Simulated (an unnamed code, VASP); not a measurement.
# HfZrSe3S: VASP beside the unnamed code, part 2 of 2

Aim: how closely do two programs agree when they are given the same cell, functional and k mesh? The structure shown is the start of the unnamed-code relaxation below; VASP solves that cell, so the two are compared at the walk's first step.

VASP 6.6.1 and the unnamed code.

So far: Set-up; the unnamed code: relaxation, PBE with D3(BJ); VASP: single point, PBE with D3(BJ), start cell.

### 3. VASP: single point, PBE with D3(BJ), start cell (continued)

Level of this step: PBE with D3(BJ); plane waves and PAW (Zr_sv, Se, Hf_pv, S) (VASP).

Numbers of over 12 decimals in the logs are rounded to 6 here.

Parts of OUTCAR (step 3):

```text
ion  position               nearest neighbor table
   1  0.000  0.000  0.433-   2 2.68   3 2.68   2 2.68   2 2.68   3 2.68   3 2.68
   2  0.333  0.667  0.468-   1 2.68   1 2.68   1 2.68
   3  0.667  0.333  0.399-   1 2.68   1 2.68   1 2.68
   4  0.333  0.667  0.536-   5 2.63   5 2.63   5 2.63
   5  0.000  0.000  0.568-   4 2.63   6 2.63   6 2.63   4 2.63   6 2.63   4 2.63
   6  0.667  0.333  0.601-   5 2.63   5 2.63   5 2.63

  LATTYP: Found a hexagonal cell.
 ALAT       =     3.7475000000
 C/A-ratio  =    12.1947965310

 Subroutine GETGRP returns: Found  6 space group operations
 (whereof  6 operations were pure point group operations)

The static configuration has the point symmetry C_3v.

 Found      7 irreducible k-points:

   k-points           NKPTS =      7   k-points in BZ     NKDIM =      7   number of bands    NBANDS=     29

   dimension x,y,z NGX =    24 NGY =   24 NGZ =  300
   dimension x,y,z NGXF=    48 NGYF=   48 NGZF=  600

   ENCUT  =  400.0 eV  29.40 Ry    5.42 a.u.   6.11  6.11 74.53*2*pi/ulx,y,z

   NELECT =      46.0000    total number of electrons

 k-points in reciprocal lattice and weights: Automatic mesh
   0.00000000  0.00000000  0.00000000       0.028
   0.16666667 -0.00000000  0.00000000       0.167
   0.33333333 -0.00000000  0.00000000       0.167
   0.50000000 -0.00000000  0.00000000       0.083
   0.16666667  0.16666667  0.00000000       0.167
   0.33333333  0.16666667  0.00000000       0.333
   0.33333333  0.33333333  0.00000000       0.056

 dipolmoment           0.000000      0.000000      0.031495 electrons x Angstroem

 average (electrostatic) potential at core
       1 -87.5668       2 -60.9025       3 -60.7636       4 -61.0222       5 -46.4393
       6 -93.9648

 E-fermi :  -3.0608

 k-point     1 :       0.0000    0.0000    0.0000
  band No.  band energies     occupation
    ...
     19      -3.7510      2.00000
     20      -3.6486      2.00000
     21      -3.6486      2.00000
     22      -3.2304      1.99959
     23      -3.2304      1.99959
     24      -2.1093      0.00000
     25      -2.1093      0.00000
     26      -1.7971      0.00000
     27      -1.7971      0.00000
     28      -1.6113      0.00000
    ...

 k-point     2 :       0.1667   -0.0000    0.0000
  band No.  band energies     occupation
    ...
     19      -4.8734      2.00000
     20      -4.5296      2.00000
     21      -4.2247      2.00000
     22      -3.9154      2.00000
     23      -3.4706      2.00000
     24      -2.1832      0.00000
     25      -1.8977      0.00000
     26      -1.3467      0.00000
     27      -1.0785      0.00000
     28      -1.0751      0.00000
    ...

 k-point     3 :       0.3333   -0.0000    0.0000
  band No.  band energies     occupation
    ...
     19      -5.6432      2.00000
     20      -4.8864      2.00000
     21      -4.6909      2.00000
     22      -4.3202      2.00000
     23      -4.0137      2.00000
     24      -2.6828      0.00000
     25      -2.2574      0.00000
     26      -0.7369      0.00000
     27      -0.5037      0.00000
     28      -0.3147      0.00000
    ...

 Edisp (eV)   -1.83699

  Total      -1.30805    -1.30805     1.09429     0.00000     0.00000    -0.00000
  in kB      -3.77054    -3.77054     3.15437     0.00000     0.00000    -0.00000
  external pressure =       -1.46 kB  Pullay stress =        0.00 kB

  energy-cutoff  :      400.00
  volume of cell :      555.81
      direct lattice vectors                 reciprocal lattice vectors
     3.747500000  0.000000000  0.000000000     0.266844563  0.154062790  0.000000000
    -1.873750000  3.245430000  0.000000000     0.000000000  0.308125580  0.000000000
     0.000000000  0.000000000 45.700000000     0.000000000  0.000000000  0.021881838

 POSITION                                       TOTAL-FORCE (eV/Angst)
 -----------------------------------------------------------------------------------
      0.00000      0.00000     19.80000         0.000000      0.000000      0.050121
     -0.00000      2.16362     21.38000        -0.000000      0.000000     -0.237744
      1.87375      1.08181     18.22000         0.000000      0.000000     -0.191104
     -0.00000      2.16362     24.48000         0.000000     -0.000000     -0.332393
      0.00000      0.00000     25.98000         0.000000      0.000000      1.781632
      1.87375      1.08181     27.48000        -0.000000      0.000000     -1.070511
 -----------------------------------------------------------------------------------
    total drift:                                0.000000     -0.000001     -0.000191

  FREE ENERGIE OF THE ION-ELECTRON SYSTEM (eV)
  ---------------------------------------------------
  free  energy   TOTEN  =       -43.0413539566 eV

  energy  without entropy=      -43.0413450297  energy(sigma->0) =      -43.04134949

 vacuum level on the upper side and lower side of the slab         2.822         2.353

 total charge
# of ion       s       p       d       tot
------------------------------------------
    1        2.169   6.012   1.478   9.659
    2        1.466   2.413   0.031   3.910
    3        1.462   2.411   0.028   3.901
    4        1.460   2.455   0.034   3.949
    5        0.303   6.468   1.393   8.164
    6        1.342   2.378   0.000   3.720
--------------------------------------------------
tot          8.202  22.136   2.965  33.303

[... 3 further parts left out ...]
```

### 4. Comparison

Known differences besides the potentials themselves: the unnamed code cuts the interaction across the vacuum, VASP repeats the sheet with a dipole correction (LDIPOL); the data sets hold 92 valence electrons in the unnamed code (on its PAW soft_1 files) and 46 in VASP; the cutoff is 420 eV in the unnamed code and 400 eV in VASP. Total energies have different zeros and are not compared.

Forces (eV/Å; atoms numbered as in POSCAR):

```csv
atom,"unnamed code x, y, z","VASP x, y, z"
Zr1,"0.000, 0.000, 0.051","0.000, 0.000, 0.050"
Se2,"0.000, 0.000, -0.258","0.000, 0.000, -0.238"
Se3,"0.000, 0.000, -0.172","0.000, 0.000, -0.191"
Se4,"0.000, 0.000, -0.379","0.000, 0.000, -0.332"
Hf5,"0.000, 0.000, 1.771","0.000, 0.000, 1.782"
S6,"0.000, 0.000, -1.013","0.000, 0.000, -1.071"
```

The forces differ by 19 meV/Å r.m.s., which is 3.7 % of the r.m.s. force of 0.501 eV/Å (both taken over all components). Where the cell holds vacuum, a pressure given here is an average over it and none of the material.

### 5. What came out

```
r.m.s. force difference (single point, PBE with D3(BJ), start cell) : 3.7 % of the r.m.s. force
```

**Reading.** The r.m.s. force difference is 3.7 % of the r.m.s. force (single point, PBE with D3(BJ), start cell), beyond the 3 % picked in this series as the mark of a large difference. The data sets hold unlike numbers of valence electrons (92 in the unnamed code and 46 in VASP), so part of the differences may come from the potentials. What causes the difference of the single point, PBE with D3(BJ), start cell pair stays open here. Such differences can come from data sets, numerical settings and the points named under the comparisons, not from the functional's error against experiment.

What the underlying runs cost (HfZrSe3S, 6 atoms, k-mesh 6×6×1), on shared hosts:

| program | run | level | cutoff | hardware | wall time |
| --- | --- | --- | --- | --- | --- |
| VASP | SCF | PBE+D3(BJ) | 400 eV | 2 MPI ranks of Intel Xeon Platinum 8488C (Sapphire Rapids) | not given |
| unnamed code | cell relaxation | PBE-D3(BJ) | 420 eV | 4 threads of Arm Neoverse V2 | 45 s |

[Lines on the potential files, build, host, timing and source positions are cut from VASP's logs without a mark.]

[Logs are printed without paths, hosts, clocks, repeated set-up lines and the standing remarks that a program may print on its own settings, such as how far it seeks lower states.]

[Hosts, paths, dates, database ids (printed as entryN), source tags and the programs' standing remarks are cut or masked in the printed files.]

[VASP runs that did not converge can be left out without a line of their own.]
